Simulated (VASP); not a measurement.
# SnBi2O (P-1) in VASP: relaxation of the atoms with r2SCAN

Aim: the relaxation of the atoms of SnBi2O with r2SCAN.

Program: VASP 6.6.1. These are calculated values, not measurements. Logs are shortened: lines on timing, memory, paths and dates and some standing lists are left out, and cuts for length are marked.

## Step 1: Starting point

The typed cell holds 4 atoms: a = 4.706 Å, b = 4.768 Å, c = 5.699 Å, α = 87.67°, β = 68.67°, γ = 84.11°.

The cell was built by a generator and needn't be a form met in nature.

## Step 2: Relaxation of the atoms, r2SCAN

Input file INCAR:

```
SYSTEM = SnBi2O
  PREC = Accurate
  ENCUT = 520
  EDIFF = 1E-7
  ISMEAR = 0
  SIGMA = 0.05
  LREAL = .FALSE.
  LASPH = .TRUE.
  NELM = 80
  ALGO = Normal
  ISIF = 2
  LWAVE = .FALSE.
  LCHARG = .FALSE.
  METAGGA = R2SCAN
  LMIXTAU = .TRUE.
  IBRION = 2
  NSW = 40
  EDIFFG = -0.02
```

Input file KPOINTS:

```
Automatic mesh
0
G
  6 6 5
  0 0 0
```

Input file POSCAR:

```
SnBi2O
1.0
    4.7061935300      0.0000000000      0.0000000000
    0.4892613100      4.7432073100      0.0000000000
    2.0725414400      0.0189179900      5.3086355000
Sn Bi O
1 2 1
Direct
    0.0000000000      0.5000000000      0.5000000000
    0.5000000000      0.0000000000      0.0000000000
    0.5000000000      0.5000000000      0.0000000000
    0.5000000000      0.5000000000      0.5000000000
```

Potentials or basis: VASP PAW PBE potentials, release 64 (Sn_d, Bi_d, O).

On the command line:

```
> cat potpaw_PBE.64/Sn_d/POTCAR potpaw_PBE.64/Bi_d/POTCAR potpaw_PBE.64/O/POTCAR > POTCAR
> mpirun -np 1 vasp_std > vasp.out
```

OUTCAR:

```text
SYSTEM = SnBi2O
   PREC = Accurate
   ENCUT = 520
   EDIFF = 1E-7
   ISMEAR = 0
   LREAL = .FALSE.
   LASPH = .TRUE.
   NELM = 80
   ISIF = 2
   METAGGA = R2SCAN
   IBRION = 2
   NSW = 40
   EDIFFG = -0.02

 ion  position               nearest neighbor table
   1  0.000  0.500  0.500-   4 2.35   4 2.35   3 2.96   3 2.96   2 3.72   2 3.72
   2  0.500  0.000  0.000-   3 2.38   3 2.38   1 3.72   1 3.72
   3  0.500  0.500  0.000-   2 2.38   2 2.38   4 2.85   4 2.85   1 2.96   1 2.96
   4  0.500  0.500  0.500-   1 2.35   1 2.35   3 2.85   3 2.85

  LATTYP: Found a triclinic cell.
 ALAT       =     7.2806109923
 B/A-ratio  =     1.4603382908
 C/A-ratio  =     0.6549414842
 COS(alpha) =     0.0018751363
 COS(beta)  =     0.6231485140
 COS(gamma) =     0.7143403865

  Lattice vectors:

 A1 = (   1.5832801300,  -4.7242893200,   5.3086355000)
 A2 = (  -0.5611106500,   0.0378359800,  10.6172710000)
 A3 = (  -0.4892613100,  -4.7432073100,   0.0000000000)

Analysis of symmetry for initial positions (statically):
=====================================================================
 Subroutine PRICEL returns:
 Original cell was already a primitive cell.

 Routine SETGRP: Setting up the symmetry group for a
 triclinic supercell.

 Subroutine GETGRP returns: Found  2 space group operations
 (whereof  2 operations were pure point group operations)
 out of a pool of  2 trial point group operations.

The static configuration has the point symmetry S_2 .

Analysis of symmetry for dynamics (positions and initial velocities):
=====================================================================
 Subroutine PRICEL returns:
 Original cell was already a primitive cell.

 Routine SETGRP: Setting up the symmetry group for a
 triclinic supercell.

 Subroutine GETGRP returns: Found  2 space group operations
 (whereof  2 operations were pure point group operations)
 out of a pool of  2 trial point group operations.

The dynamic configuration has the point symmetry S_2 .

 Subroutine INISYM returns: Found  2 space group operations
 (whereof  2 operations are pure point group operations),
 and found     1 'primitive' translations

----------------------------------------------------------------------------------------

                                     Primitive cell

  volume of cell :     118.5018

[... 87 lines left out ...]
   LNONCOLLINEAR =      F non collinear calculations
   LSORBIT =      F    spin-orbit coupling
   LASPH  =      T    aspherical Exc in radial PAW
   ENCUT  =  520.0 eV  38.22 Ry    6.18 a.u.   8.75  8.87 10.60*2*pi/ulx,y,z
   NELM   =     80;   NELMIN=  2; NELMDL= -5     # of ELM steps
   EDIFF  = 0.1E-06   stopping-criterion for ELM
   LREAL  =      F    real-space projection
   EDIFFG = -.2E-01   stopping-criterion for IOM
   NSW    =     40    number of steps for IOM
   IBRION =      2    ionic relax: 0-MD 1-quasi-New 2-CG
   NFREE  =      1    steps in history (QN), initial steepest desc. (CG)
   ISIF   =      2    stress and relaxation
   ISYM   =      2    0-nonsym 1-usesym 2-fastsym
   POTIM  = 0.5000    time-step for ionic-motion
   TEBEG  =    0.0;   TEEND  =   0.0 temperature during run
   PSTRESS=    0.0 pullay stress
   NELECT =      50.0000    total number of electrons
   NUPDOWN=      -1.0000    fix difference up-down
   EMIN   =  10.00;   EMAX   =-10.00  energy-range for DOS
   EFERMI =   0.00;   METHOD = LEGACY
   ISMEAR =     0;   SIGMA  =   0.05  broadening in eV -4-tet -1-fermi 0-gaus
   EFERMI_NEDOS =   21; number of points for ismear=-14 and -15
   IALGO  =     38    algorithm
   IMIX   =      4    mixing-type and parameters
     AMIX     =   0.40;   BMIX     =  1.00
     AMIX_MAG =   1.60;   BMIX_MAG =  1.00
  volume/ion in A,a.u.               =      29.63       199.92
  Fermi-wavevector in a.u.,A,eV,Ry     =   1.227882  2.320360 20.513419  1.507694
  Thomas-Fermi vector in A             =   2.362828
   LORBIT       =      0    0 simple, 1 ext, 2 COOP (PROOUT), +10 PAW based schemes
   METAGGA = R2SCAN    functional components
   LHFCALC =     F    Hartree Fock is set to
   AEXX    =    0.0000 exact exchange contribution
   IVDW    =     0    specifies the selected vdW correction
   LEPSILON=     F    determine dielectric tensor
   LRPA    =     F    only Hartree local field effects (RPA)
 conjugate gradient relaxation of ions
 non-spin polarized calculation
 Gauss-broadening in eV      SIGMA  =   0.05
  energy-cutoff  :      520.00
  volume of cell :      118.50
 maximum number of plane-waves:      3218
   NGX = 17   NGY = 17   NGZ = 21

 number of electron      50.0000000 magnetization

 Free energy of the ion-electron system (eV)
  ---------------------------------------------------
  ext. energy  EPLUGINS =         0.00000000
  ---------------------------------------------------
  free energy    TOTEN  =      -142.25689065 eV

  energy without entropy =     -142.25447962  energy(sigma->0) =     -142.25568514

 E-fermi :   5.1576     XC(G=0):  -9.6163

 val. band max:        5.1524410332   @ k =  -0.1667  -0.3333   0.4000
 cond. band min:       5.1612522373   @ k =   0.5000  -0.3333   0.2000
 fundamental gap:      0.0088112041
 Fermi energy:         5.1576004507

 k-point     1 :       0.0000    0.0000    0.0000
  band No.  band energies     occupation
      1     -21.7462      2.00000
      2     -20.2044      2.00000
      3     -20.1417      2.00000
      4     -19.4376      2.00000
      5     -19.3653      2.00000
      6     -18.6250      2.00000
[... 781 lines left out ...]
     29       8.2438      0.00000
     30       9.7316      0.00000

 [... further k-points ...]
[... 5 lines left out ...]
  --------------------------------------------------------------------------------------
  -------------------------------------------------------------------------------------
  Total       -4.3634156     41.3674744      2.9349337      4.3706927     -0.3427989     -2.8787546
  in kB      -58.9946141    559.2999658     39.6811344     59.0930024     -4.6347379    -38.9215777
  external PRESSURE =     179.9954954 kB  Pullay stress =       0.0000000 kB

 VOLUME and BASIS-vectors are now :
 -----------------------------------------------------------------------------
  energy-cutoff  :      520.00
  volume of cell :      118.50
      direct lattice vectors                 reciprocal lattice vectors
     4.706193530  0.000000000  0.000000000     0.212485949 -0.021917902 -0.082878414
     0.489261310  4.743207310  0.000000000     0.000000000  0.210827808 -0.000751311
     2.072541440  0.018917990  5.308635500     0.000000000  0.000000000  0.188372323

 POSITION                                       TOTAL-FORCE (eV/Angst)
 -----------------------------------------------------------------------------------
      1.28090      2.38106      2.65432         0.000000     -0.000000      0.000000
      2.35310      0.00000      0.00000         0.000000     -0.000000      0.000000
      2.59773      2.37160      0.00000         0.000000      0.000000      0.000000
      3.63400      2.38106      2.65432         0.000000      0.000000      0.000000
 -----------------------------------------------------------------------------------
    total drift:                               -0.000000      0.000000     -0.000000

  FREE ENERGIE OF THE ION-ELECTRON SYSTEM (eV)
  ---------------------------------------------------
  free  energy   TOTEN  =      -142.2568906463 eV

  energy  without entropy=     -142.2544796246  energy(sigma->0) =     -142.25568514

 reached required accuracy - stopping structural energy minimisation
```

CONTCAR:

```text
SnBi2O
   1.00000000000000
     4.7061935300000002    0.0000000000000000    0.0000000000000000
     0.4892613100000000    4.7432073099999998    0.0000000000000000
     2.0725414400000002    0.0189179900000000    5.3086355000000003
  Sn              Bi              O
     1     2     1
Direct
     0.0000000000000000    0.5000000000000000    0.5000000000000000
     0.5000000000000000    0.0000000000000000    0.0000000000000000
     0.5000000000000000    0.5000000000000000    0.0000000000000000
     0.5000000000000000    0.5000000000000000    0.5000000000000000

  0.00000000E+00  0.00000000E+00  0.00000000E+00
  0.00000000E+00  0.00000000E+00  0.00000000E+00
  0.00000000E+00  0.00000000E+00  0.00000000E+00
  0.00000000E+00  0.00000000E+00  0.00000000E+00
```

Wall time 10 min (1 thread of Intel Xeon 6975P-C (Granite Rapids), shared host); peak memory 0.45 GiB.

What came out:

- Free energy: -142.2569 eV
- Pressure after relaxing: 18.0 GPa
- Band gap on the k mesh: none (metal or under the smearing width)

Final structure:
```xyz
4
Lattice="4.7062 0.0000 0.0000 0.4893 4.7432 0.0000 2.0725 0.0189 5.3086" Properties=species:S:1:pos:R:3 pbc="T T T"
Sn    1.2809    2.3811    2.6543
Bi    2.3531    0.0000    0.0000
Bi    2.5977    2.3716    0.0000
O     3.6340    2.3811    2.6543
```

Caveat: the relaxation stopped at its first step, so nothing moved; the PAW data sets were made with another functional, which shifts forces and pressure a little; spin-orbit coupling is left out, which moves the levels of the heavy elements.

## Step 3: For comparison

An earlier run on the cell as given: functional PBE; potentials or basis VASP PAW PBE potentials, release 64 (Sn_d, Bi_d, O); cutoff 520 eV; k mesh 6 × 6 × 5; occupations fermi-dirac, width 0.05 eV; no spin polarisation.

- Pressure: 19.3 GPa
- Band gap on the k mesh: none (metal or under the smearing width)
